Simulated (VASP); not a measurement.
All values below come from PBE GGA, VASP's PBE PAW potentials (set 64) (plane waves; VASP).

The input files of a VASP run:

### POSCAR
```
Zn36O37
1.0
  4.9323206973  -8.5430314063   0.0000000000
  4.9323206973   8.5430314063   0.0000000000
  0.0000000000   0.0000000000  10.5847754337
Zn O
36 37
direct
  0.2222220000   0.1111110000   0.2500000000
  0.1111110000   0.2222220000   0.0000000000
  0.2245980000   0.1119410000   0.7530460000
  0.1174000000   0.2245230000   0.5031870000
  0.2222220000   0.4444440000   0.2500000000
  0.1111110000   0.5555560000   0.0000000000
  0.2240760000   0.4522000000   0.7536440000
  0.1111110000   0.5555560000   0.5000000000
  0.2222220000   0.7777780000   0.2500000000
  0.1111110000   0.8888890000   0.0000000000
  0.2222220000   0.7777780000   0.7500000000
  0.1111110000   0.8888890000   0.5000000000
  0.5555560000   0.1111110000   0.2500000000
  0.4444440000   0.2222220000   0.0000000000
  0.5555560000   0.1111110000   0.7500000000
  0.4422210000   0.2200640000   0.4968840000
  0.5555560000   0.4444440000   0.2500000000
  0.4444440000   0.5555560000   0.0000000000
  0.5507560000   0.4391110000   0.7534520000
  0.4490540000   0.5551030000   0.4980440000
  0.5555560000   0.7777780000   0.2500000000
  0.4444440000   0.8888890000   0.0000000000
  0.5555560000   0.7777780000   0.7500000000
  0.4444440000   0.8888890000   0.5000000000
  0.8888890000   0.1111110000   0.2500000000
  0.7777780000   0.2222220000   0.0000000000
  0.8888890000   0.1111110000   0.7500000000
  0.7777780000   0.2222220000   0.5000000000
  0.8888890000   0.4444440000   0.2500000000
  0.7777780000   0.5555560000   0.0000000000
  0.8888890000   0.4444440000   0.7500000000
  0.7777780000   0.5555560000   0.5000000000
  0.8888890000   0.7777780000   0.2500000000
  0.7777780000   0.8888890000   0.0000000000
  0.8888890000   0.7777780000   0.7500000000
  0.7777780000   0.8888890000   0.5000000000
  0.2238800000   0.1169420000   0.4369650000
  0.1111110000   0.2222220000   0.1910000000
  0.2222220000   0.1111110000   0.9410000000
  0.1100960000   0.2245210000   0.6909450000
  0.2175770000   0.4446520000   0.4372800000
  0.1111110000   0.5555560000   0.1910000000
  0.2222220000   0.4444440000   0.9410000000
  0.1111110000   0.5555560000   0.6910000000
  0.2222220000   0.7777780000   0.4410000000
  0.1111110000   0.8888890000   0.1910000000
  0.2222220000   0.7777780000   0.9410000000
  0.1111110000   0.8888890000   0.6910000000
  0.5555560000   0.1111110000   0.4410000000
  0.4444440000   0.2222220000   0.1910000000
  0.5555560000   0.1111110000   0.9410000000
  0.4463000000   0.2260370000   0.6916200000
  0.5563940000   0.4406230000   0.4456240000
  0.4444440000   0.5555560000   0.1910000000
  0.5555560000   0.4444440000   0.9410000000
  0.4491040000   0.5597540000   0.6866130000
  0.5555560000   0.7777780000   0.4410000000
  0.4444440000   0.8888890000   0.1910000000
  0.5555560000   0.7777780000   0.9410000000
  0.4444440000   0.8888890000   0.6910000000
  0.8888890000   0.1111110000   0.4410000000
  0.7777780000   0.2222220000   0.1910000000
  0.8888890000   0.1111110000   0.9410000000
  0.7777780000   0.2222220000   0.6910000000
  0.8888890000   0.4444440000   0.4410000000
  0.7777780000   0.5555560000   0.1910000000
  0.8888890000   0.4444440000   0.9410000000
  0.7777780000   0.5555560000   0.6910000000
  0.8888890000   0.7777780000   0.4410000000
  0.7777780000   0.8888890000   0.1910000000
  0.8888890000   0.7777780000   0.9410000000
  0.7777780000   0.8888890000   0.6910000000
  0.3297710000   0.3320780000   0.6021360000
```

INCAR:
```
ALGO = Fast
EDIFF = 1E-5
EDIFFG = -0.03
ENCUT = 400
GGA = PE
IBRION = 2
ISIF = 2
ISMEAR = 0
ISYM = 0
LASPH = .True.
LCHARG = .False.
LMAXMIX = 4
LREAL = Auto
LWAVE = .True.
NELECT = 652.0
NELM = 100
NELMIN = 4
NSW = 60
PREC = Normal
SIGMA = 0.05
SYSTEM = Zn36O37
```

**KPOINTS**
```
Automatic mesh
0
Gamma
1 1 1
0 0 0
```

POTCAR, in this order: Zn O (PBE.64 set). Program: vasp_gam.

Output of the run:

File OSZICAR:
```
...
RMM:   2    -0.323702896919E+03   -0.85705E-02   -0.23146E-02   788   0.263E-01    0.151E+00
RMM:   3    -0.323695359536E+03    0.75374E-02   -0.38346E-03   788   0.126E-01    0.173E-01
RMM:   4    -0.323696442911E+03   -0.10834E-02   -0.56566E-04   785   0.504E-02    0.126E-01
RMM:   5    -0.323696409404E+03    0.33507E-04   -0.13296E-04   730   0.255E-02    0.727E-02
RMM:   6    -0.323696418080E+03   -0.86762E-05   -0.56892E-05   620   0.152E-02
  23 F= -.32369642E+03 E0= -.32365462E+03  d E =-.674091E-02
       N       E                     dE             d eps       ncg     rms          rms(c)
DAV:   1    -0.323665598985E+03    0.30810E-01   -0.17506E+01   800   0.688E+00    0.112E+00
RMM:   2    -0.323845076826E+03   -0.17948E+00   -0.41657E-01   786   0.108E+00    0.663E+00
RMM:   3    -0.323684711999E+03    0.16036E+00   -0.67226E-02   788   0.533E-01    0.983E-01
RMM:   4    -0.323699982303E+03   -0.15270E-01   -0.11608E-02   786   0.245E-01    0.431E-01
RMM:   5    -0.323700029759E+03   -0.47456E-04   -0.27272E-03   789   0.129E-01    0.242E-01
RMM:   6    -0.323700394606E+03   -0.36485E-03   -0.10566E-03   787   0.645E-02    0.225E-01
RMM:   7    -0.323700421256E+03   -0.26651E-04   -0.65642E-04   795   0.508E-02    0.161E-01
RMM:   8    -0.323700310599E+03    0.11066E-03   -0.20703E-04   762   0.315E-02    0.352E-02
RMM:   9    -0.323700321020E+03   -0.10421E-04   -0.51927E-05   586   0.153E-02    0.204E-02
RMM:  10    -0.323700320619E+03    0.40095E-06   -0.11744E-05   471   0.749E-03
  24 F= -.32370032E+03 E0= -.32365954E+03  d E =-.390254E-02
       N       E                     dE             d eps       ncg     rms          rms(c)
DAV:   1    -0.323700075766E+03    0.24525E-03   -0.15195E-01   872   0.639E-01    0.102E-01
RMM:   2    -0.323701707897E+03   -0.16321E-02   -0.33349E-03   787   0.984E-02    0.696E-01
RMM:   3    -0.323700149443E+03    0.15585E-02   -0.58363E-04   784   0.505E-02    0.874E-02
RMM:   4    -0.323700355694E+03   -0.20625E-03   -0.10994E-04   693   0.228E-02    0.414E-02
RMM:   5    -0.323700356755E+03   -0.10607E-05   -0.26996E-05   505   0.127E-02
  25 F= -.32370036E+03 E0= -.32365950E+03  d E =-.393867E-02
       N       E                     dE             d eps       ncg     rms          rms(c)
DAV:   1    -0.323685881222E+03    0.14474E-01   -0.86096E+00   808   0.500E+00    0.816E-01
RMM:   2    -0.323816646137E+03   -0.13076E+00   -0.21400E-01   786   0.804E-01    0.610E+00
RMM:   3    -0.323687854291E+03    0.12879E+00   -0.37910E-02   788   0.422E-01    0.529E-01
RMM:   4    -0.323703176819E+03   -0.15323E-01   -0.61576E-03   785   0.175E-01    0.417E-01
RMM:   5    -0.323702941909E+03    0.23491E-03   -0.14529E-03   788   0.920E-02    0.196E-01
RMM:   6    -0.323703055309E+03   -0.11340E-03   -0.52609E-04   787   0.476E-02    0.120E-01
RMM:   7    -0.323703091001E+03   -0.35692E-04   -0.34856E-04   791   0.377E-02    0.760E-02
RMM:   8    -0.323703064442E+03    0.26558E-04   -0.83480E-05   697   0.222E-02    0.279E-02
RMM:   9    -0.323703064876E+03   -0.43389E-06   -0.19215E-05   493   0.866E-03
  26 F= -.32370306E+03 E0= -.32366333E+03  d E =-.270812E-02
       N       E                     dE             d eps       ncg     rms          rms(c)
DAV:   1    -0.323702865365E+03    0.19908E-03   -0.10286E-01   872   0.546E-01    0.909E-02
RMM:   2    -0.323704357591E+03   -0.14922E-02   -0.25193E-03   786   0.886E-02    0.694E-01
RMM:   3    -0.323702867407E+03    0.14902E-02   -0.45126E-04   779   0.462E-02    0.673E-02
RMM:   4    -0.323703078384E+03   -0.21098E-03   -0.88623E-05   665   0.202E-02    0.561E-02
RMM:   5    -0.323703074248E+03    0.41354E-05   -0.21805E-05   487   0.112E-02
  27 F= -.32370307E+03 E0= -.32366346E+03  d E =-.271749E-02
       N       E                     dE             d eps       ncg     rms          rms(c)
DAV:   1    -0.323692492310E+03    0.10586E-01   -0.63780E+00   784   0.428E+00    0.806E-01
RMM:   2    -0.323845982035E+03   -0.15349E+00   -0.17651E-01   787   0.716E-01    0.665E+00
RMM:   3    -0.323686597684E+03    0.15938E+00   -0.36142E-02   788   0.421E-01    0.415E-01
RMM:   4    -0.323704549442E+03   -0.17952E-01   -0.56608E-03   785   0.163E-01    0.245E-01
RMM:   5    -0.323704984120E+03   -0.43468E-03   -0.11508E-03   789   0.827E-02    0.170E-01
RMM:   6    -0.323705044189E+03   -0.60069E-04   -0.38995E-04   783   0.414E-02    0.157E-01
RMM:   7    -0.323705041880E+03    0.23087E-05   -0.26531E-04   772   0.361E-02    0.916E-02
RMM:   8    -0.323705025102E+03    0.16778E-04   -0.89324E-05   693   0.222E-02    0.262E-02
RMM:   9    -0.323705027085E+03   -0.19831E-05   -0.18743E-05   491   0.913E-03
  28 F= -.32370503E+03 E0= -.32366636E+03  d E =-.195284E-02
       N       E                     dE             d eps       ncg     rms          rms(c)
DAV:   1    -0.323704016267E+03    0.10088E-02   -0.52865E-01   800   0.123E+00    0.234E-01
RMM:   2    -0.323717482714E+03   -0.13466E-01   -0.14388E-02   786   0.206E-01    0.218E+00
RMM:   3    -0.323702984817E+03    0.14498E-01   -0.31736E-03   788   0.125E-01    0.135E-01
RMM:   4    -0.323705007371E+03   -0.20226E-02   -0.48378E-04   772   0.497E-02    0.799E-02
RMM:   5    -0.323705058366E+03   -0.50994E-04   -0.11017E-04   698   0.255E-02    0.516E-02
RMM:   6    -0.323705065762E+03   -0.73962E-05   -0.33736E-05   548   0.127E-02
  29 F= -.32370507E+03 E0= -.32366657E+03  d E =-.199151E-02
       N       E                     dE             d eps       ncg     rms          rms(c)
DAV:   1    -0.323694008126E+03    0.11050E-01   -0.70565E+00   800   0.437E+00    0.822E-01
RMM:   2    -0.323847521670E+03   -0.15351E+00   -0.17681E-01   788   0.700E-01    0.672E+00
RMM:   3    -0.323688102153E+03    0.15942E+00   -0.35664E-02   789   0.414E-01    0.449E-01
RMM:   4    -0.323705978279E+03   -0.17876E-01   -0.56594E-03   785   0.165E-01    0.312E-01
RMM:   5    -0.323706362653E+03   -0.38437E-03   -0.13113E-03   790   0.893E-02    0.198E-01
RMM:   6    -0.323706429515E+03   -0.66862E-04   -0.39358E-04   784   0.429E-02    0.109E-01
RMM:   7    -0.323706518181E+03   -0.88666E-04   -0.24871E-04   785   0.328E-02    0.703E-02
RMM:   8    -0.323706502479E+03    0.15702E-04   -0.62900E-05   648   0.192E-02    0.253E-02
RMM:   9    -0.323706504255E+03   -0.17763E-05   -0.15133E-05   480   0.787E-03
  30 F= -.32370650E+03 E0= -.32366880E+03  d E =-.143849E-02
       N       E                     dE             d eps       ncg     rms          rms(c)
DAV:   1    -0.323706489973E+03    0.12506E-04   -0.64149E-03   880   0.133E-01    0.262E-02
RMM:   2    -0.323706614710E+03   -0.12474E-03   -0.16927E-04   727   0.227E-02    0.203E-01
RMM:   3    -0.323706486325E+03    0.12838E-03   -0.32883E-05   491   0.125E-02    0.198E-02
RMM:   4    -0.323706502952E+03   -0.16627E-04   -0.73477E-06   456   0.604E-03    0.167E-02
RMM:   5    -0.323706502746E+03    0.20562E-06   -0.20125E-06   419   0.333E-03
  31 F= -.32370650E+03 E0= -.32366879E+03  d E =-.143698E-02
       N       E                     dE             d eps       ncg     rms          rms(c)
DAV:   1    -0.323700280294E+03    0.62227E-02   -0.35945E+00   800   0.309E+00    0.465E-01
RMM:   2    -0.323729768693E+03   -0.29488E-01   -0.80424E-02   786   0.476E-01    0.299E+00
RMM:   3    -0.323703531532E+03    0.26237E-01   -0.12317E-02   789   0.224E-01    0.320E-01
RMM:   4    -0.323707333355E+03   -0.38018E-02   -0.18397E-03   786   0.926E-02    0.187E-01
RMM:   5    -0.323707382242E+03   -0.48886E-04   -0.44407E-04   790   0.494E-02    0.141E-01
RMM:   6    -0.323707404810E+03   -0.22569E-04   -0.17404E-04   752   0.273E-02    0.940E-02
RMM:   7    -0.323707443606E+03   -0.38796E-04   -0.13115E-04   755   0.253E-02    0.449E-02
RMM:   8    -0.323707438040E+03    0.55656E-05   -0.28793E-05   539   0.130E-02
  32 F= -.32370744E+03 E0= -.32367012E+03  d E =-.935294E-03
```

**OUTCAR**
```
------------------------ aborting loop because EDIFF is reached ----------------------------------------
  FORCE on cell =-STRESS in cart. coord.  units (eV):
  Direction    XX          YY          ZZ          XY          YZ          ZX
  --------------------------------------------------------------------------------------
  Total      -33.9056563    -33.4275784    -36.9168555      0.0120623      0.0047034     -0.0106430
  in kB      -60.8986667    -60.0399809    -66.3071453      0.0216654      0.0084479     -0.0191161
  external PRESSURE =     -62.4152643 kB  Pullay stress =       0.0000000 kB
  volume of cell :      892.02
      direct lattice vectors                 reciprocal lattice vectors
     4.932320697 -8.543031406  0.000000000     0.101372159 -0.058527234  0.000000000
     4.932320697  8.543031406  0.000000000     0.101372159  0.058527234  0.000000000
     0.000000000  0.000000000 10.584775434     0.000000000  0.000000000  0.094475316
  FREE ENERGIE OF THE ION-ELECTRON SYSTEM (eV)
  ---------------------------------------------------
  free  energy   TOTEN  =      -323.7074380404 eV

  energy  without entropy=     -323.6327937679  energy(sigma->0) =     -323.67011590

 reached required accuracy - stopping structural energy minimisation
```
(Selected blocks of OUTCAR.)

File CONTCAR:
```
Zn36O37
   1.00000000000000
     4.9323206972999998   -8.5430314063000008    0.0000000000000000
     4.9323206972999998    8.5430314063000008    0.0000000000000000
     0.0000000000000000    0.0000000000000000   10.5847754337000008
  Zn              O
    36    37
Direct
     0.2213885573887072    0.1095383804253867    0.2457909396993509
     0.1113626312954596    0.2224488325075596    0.9987649413516548
     0.2240310112800198    0.1148272277316544    0.7486369296431239
     0.1134594622251189    0.2235779880845952    0.4999018931912323
     0.2214438284885201    0.4454702935329103    0.2457042031184354
     0.1114186925391836    0.5554557983505320    0.9995991180198097
     0.2242157033418021    0.4426045303494884    0.7484721236649754
     0.1071128125439006    0.5601187689200635    0.5055080818506112
     0.2210842307412311    0.7773425529380789    0.2518942172576961
     0.1114137916002652    0.8894096391059614    0.9997350594171244
     0.2233413122710329    0.7784144646136918    0.7536077371187906
     0.1071345646364391    0.8807383801738886    0.5055577744714649
     0.5548417359472642    0.1121415008610531    0.2519025794971753
     0.4444928380057442    0.2225140170056597    0.9986887447438325
     0.5583223754702584    0.1084302498060999    0.7554444668452410
     0.4435402241730252    0.2234746687591630    0.4998168314239765
     0.5575236505325259    0.4456899411181487    0.2455558932245776
     0.4444913575365334    0.5555654371728910    0.9986470980427157
     0.5517694524235583    0.4425957657645280    0.7481775644769011
     0.4434972599363936    0.5537827839972636    0.4997834096444654
     0.5547690081216556    0.7763829484760740    0.2519016721880121
     0.4439679749572720    0.8887261572919494    0.0053090886117243
     0.5583373170789727    0.7834531684211966    0.7554716892909401
     0.4438972288010788    0.8888213720124337    0.5027909015317638
     0.8906100784099092    0.1121901831668378    0.2520654815902054
     0.7781806100618556    0.2228611133023065    0.0053420273309057
     0.8835855747909649    0.1085765227931329    0.7555217056667279
     0.7784920676656307    0.2232711407004531    0.5028483106034599
     0.8895720406103749    0.4459005545368599    0.2518144405007326
     0.7772813381853803    0.5553267220805852    0.9993924169921636
     0.8882948514916924    0.4433397552717018    0.7534936759748102
     0.7864532490663125    0.5601371792333617    0.5054630949757150
     0.8895410591215820    0.7773596970634007    0.2518389754961651
     0.7782323409793357    0.8888336230332754    0.0053799452582655
     0.8882290983137010    0.7784175850743308    0.7534873039049008
     0.7784863707034149    0.8889854708720288    0.5027993140572925
     0.2114754164908930    0.0896760585136329    0.4322612638408621
     0.1113304346799216    0.2224986310886140    0.1889801706121678
     0.2222495067701341    0.1110287693653574    0.9390037254885714
     0.1011657234089195    0.2172050650157392    0.6954925960381070
     0.2116623953201687    0.4555939363572461    0.4322091498428534
     0.1101170064824338    0.5568918526194164    0.1885967058722216
     0.2222918373357033    0.4446355800243003    0.9388176371377422
     0.1107953811380717    0.5558902328443570    0.6932775214737096
     0.2225135868409544    0.7780850626243778    0.4411096074188230
     0.1100227581690130    0.8868534241553027    0.1886751880499939
     0.2233880471115450    0.7784368453562983    0.9423300839375081
     0.1106700888665893    0.8882562065306451    0.6933239986778130
     0.5534664610138704    0.1138052108284772    0.4435462797983772
     0.4444166528072552    0.2225745662055893    0.1889448292485509
     0.5567140715786635    0.1102369168824518    0.9439724924917833
     0.4493356787300523    0.2170406530211157    0.6954679061752163
     0.5773701193308447    0.4556500074364757    0.4321118684671965
     0.4444620883004149    0.5556950718245470    0.1888744332180082
     0.5556888694655270    0.4446047330503183    0.9385281120838330
     0.4496654194383430    0.5661246066460832    0.6953884462850807
     0.5533925759891085    0.7733680012628467    0.4434408754567401
     0.4444579701956914    0.8890815284258474    0.1947044688954408
     0.5567548130608577    0.7800793276147734    0.9439828742836145
     0.4445610092964412    0.8890643294091422    0.6921797655050932
     0.8941717449361644    0.1140207988062694    0.4435741885213267
     0.7778855967642540    0.2224596478556842    0.1947540456835963
     0.8869525467168569    0.1102371700958304    0.9440414468026848
     0.7776676784910183    0.2221367905289993    0.6921740620837120
     0.8890598464574644    0.4447059113412232    0.4410593825689489
     0.7802425875615415    0.5570210319706876    0.1884981096572547
     0.8884324890917200    0.4434728302001556    0.9422292408943076
     0.7782708536732251    0.5558482572082002    0.6932731191871873
     0.8890468288355420    0.7780966467832912    0.4410858516809177
     0.7778931107911633    0.8891872190899534    0.1948468624711278
     0.8884444161344437    0.7783526539652156    0.9422700735758727
     0.7776595506124766    0.8891171254861674    0.6921810086703432
     0.3337181373765882    0.3337938850168166    0.5381229572265559
```

OUTCAR:
```
 val. band max:        0.8600285233   @ k =   0.0000   0.0000   0.0000

 cond. band min:       0.9246636217   @ k =   0.0000   0.0000   0.0000


 Fermi energy:         0.8926147975

 k-point     1 :       0.0000    0.0000    0.0000
  band No.  band energies     occupation
      1     -17.3550      2.00000
      2     -16.8020      2.00000
      3     -16.5758      2.00000
      4     -16.5417      2.00000
      5     -16.4849      2.00000
      6     -16.4806      2.00000
      7     -16.4785      2.00000
      8     -16.4740      2.00000
      9     -16.4728      2.00000
     10     -16.3243      2.00000
     11     -16.3094      2.00000
     12     -16.3039      2.00000
     13     -16.3022      2.00000
     14     -16.2833      2.00000
     15     -16.2821      2.00000
     16     -16.2711      2.00000
     17     -16.2622      2.00000
     18     -16.2607      2.00000
     19     -16.2387      2.00000
     20     -16.2372      2.00000
     21     -16.2345      2.00000
     22     -16.2246      2.00000
     23     -16.1629      2.00000
     24     -16.1610      2.00000
     25     -16.1152      2.00000
     26     -16.1137      2.00000
     27     -16.1035      2.00000
     28     -16.1013      2.00000
     29     -16.0953      2.00000
     30     -16.0779      2.00000
     31     -16.0756      2.00000
     32     -16.0732      2.00000
     33     -16.0718      2.00000
     34     -16.0540      2.00000
     35     -16.0437      2.00000
     36     -16.0425      2.00000
     37     -15.7174      2.00000
     38      -5.6843      2.00000
     39      -5.6820      2.00000
     40      -5.2862      2.00000
     41      -5.0371      2.00000
     42      -5.0324      2.00000
     43      -5.0317      2.00000
     44      -5.0121      2.00000
     45      -5.0112      2.00000
     46      -4.9831      2.00000
     47      -4.9820      2.00000
     48      -4.9783      2.00000
     49      -4.9509      2.00000
     50      -4.9397      2.00000
     51      -4.9393      2.00000
...
```

At this cut-off the stress carries a Pulay error, which pulls relaxed volumes low. The cell is charged, with a uniform compensating background. The supercell is sampled at Γ alone, which is coarse: total energies, pressure and levels can be off, energies of defects by several tenths of an eV.

The cell is a supercell with a defect, built from ZnO (wurtzite): O_i, charge +2. The run is not spin-polarised, so no state with unpaired spins was tried. The levels printed as valence band maximum and conduction band minimum are both partly filled (1.64 and 0.36 electrons): the smearing spreads the electrons over several close levels, so the small step between the two is not the band gap of ZnO.
